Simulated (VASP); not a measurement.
Method: PBE GGA, VASP's PBE PAW potentials (set 64) (plane waves; VASP 6.6.1).

VASP input:

**INCAR**
```
# general
SYSTEM =Pt
PREC   =Accurate
ENCUT  =400
LREAL  =.False.
LASPH  =.True.

# electronic loop
EDIFF  =1E-6
NELM   =100
ALGO   =Normal
LMAXMIX=6

# smearing
ISMEAR =1
SIGMA  =0.1

# functional
GGA    =PE

# spin
ISPIN  =2
MAGMOM =1.0

# ions
ISIF   =2

# output
LWAVE  =.False.
LCHARG =.False.
```

File POSCAR:
```
Pt
1
    0.0000000000     1.9600000000     1.9600000000
    1.9600000000     0.0000000000     1.9600000000
    1.9600000000     1.9600000000     0.0000000000
Pt
1
Direct
  0.0000000000   0.0000000000   0.0000000000
```

KPOINTS:
```
Automatic mesh
0
Gamma
12 12 12
0 0 0
```

POTCAR, in this order: Pt (PBE.64 set). Program: vasp_std.

Output

OSZICAR:
```
       N       E                     dE             d eps       ncg     rms          rms(c)
DAV:   1     0.275301432287E+02    0.27530E+02   -0.43243E+03  3192   0.691E+02
DAV:   2    -0.601369034966E+01   -0.33544E+02   -0.32031E+02  3156   0.155E+02
DAV:   3    -0.637682394528E+01   -0.36313E+00   -0.36016E+00  3238   0.153E+01
DAV:   4    -0.637823073623E+01   -0.14068E-02   -0.14067E-02  3138   0.111E+00
DAV:   5    -0.637824232935E+01   -0.11593E-04   -0.11592E-04  3204   0.956E-02    0.134E+01
DAV:   6    -0.612238167489E+01    0.25586E+00   -0.78558E-01  2946   0.753E+00    0.718E+00
DAV:   7    -0.608524833246E+01    0.37133E-01   -0.15886E-01  3072   0.311E+00    0.386E+00
DAV:   8    -0.608442313382E+01    0.82520E-03   -0.18370E-03  3096   0.395E-01    0.165E+00
DAV:   9    -0.608270365898E+01    0.17195E-02   -0.30856E-03  3030   0.491E-01    0.261E-01
DAV:  10    -0.608295998760E+01   -0.25633E-03   -0.42877E-04  3018   0.168E-01    0.384E-02
DAV:  11    -0.608296353837E+01   -0.35508E-05   -0.84707E-06  3194   0.266E-02    0.192E-02
DAV:  12    -0.608296793497E+01   -0.43966E-05   -0.33712E-06  2270   0.136E-02    0.127E-02
DAV:  13    -0.608296965241E+01   -0.17174E-05   -0.17340E-06  1554   0.929E-03    0.114E-02
DAV:  14    -0.608297000901E+01   -0.35660E-06   -0.12376E-07  1490   0.268E-03
   1 F= -.60829700E+01 E0= -.60825255E+01  d E =-.133355E-02  mag=     0.0816
```

**OUTCAR**
```
------------------------ aborting loop because EDIFF is reached ----------------------------------------
  FORCE on cell =-STRESS in cart. coord.  units (eV):
  Direction    XX          YY          ZZ          XY          YZ          ZX
  --------------------------------------------------------------------------------------
  Total        0.9518365      0.9518365      0.9518365      0.0000000      0.0000000     -0.0000000
  in kB      101.2685859    101.2685859    101.2685859      0.0000000      0.0000000     -0.0000000
  external PRESSURE =     101.2685859 kB  Pullay stress =       0.0000000 kB
  volume of cell :       15.06
      direct lattice vectors                 reciprocal lattice vectors
     0.000000000  1.960000000  1.960000000    -0.255102041  0.255102041  0.255102041
     1.960000000  0.000000000  1.960000000     0.255102041 -0.255102041  0.255102041
     1.960000000  1.960000000  0.000000000     0.255102041  0.255102041 -0.255102041
 POSITION                                       TOTAL-FORCE (eV/Angst)
 -----------------------------------------------------------------------------------
      0.00000      0.00000      0.00000        -0.000000      0.000000     -0.000000
 -----------------------------------------------------------------------------------
    total drift:                                0.000000     -0.000000      0.000000
  FREE ENERGIE OF THE ION-ELECTRON SYSTEM (eV)
  ---------------------------------------------------
  free  energy   TOTEN  =        -6.0829700090 eV

  energy  without entropy=       -6.0816364632  energy(sigma->0) =       -6.08252549
```
(Selected blocks of OUTCAR.)

The compound is Pt in the fcc structure. The cell was not relaxed at this level. Bulk platinum is a paramagnet with no ordered moment, so the small moment here (0.08 μB) should not be read as real ferromagnetism; it comes from one k-mesh and smearing, without spin–orbit coupling.
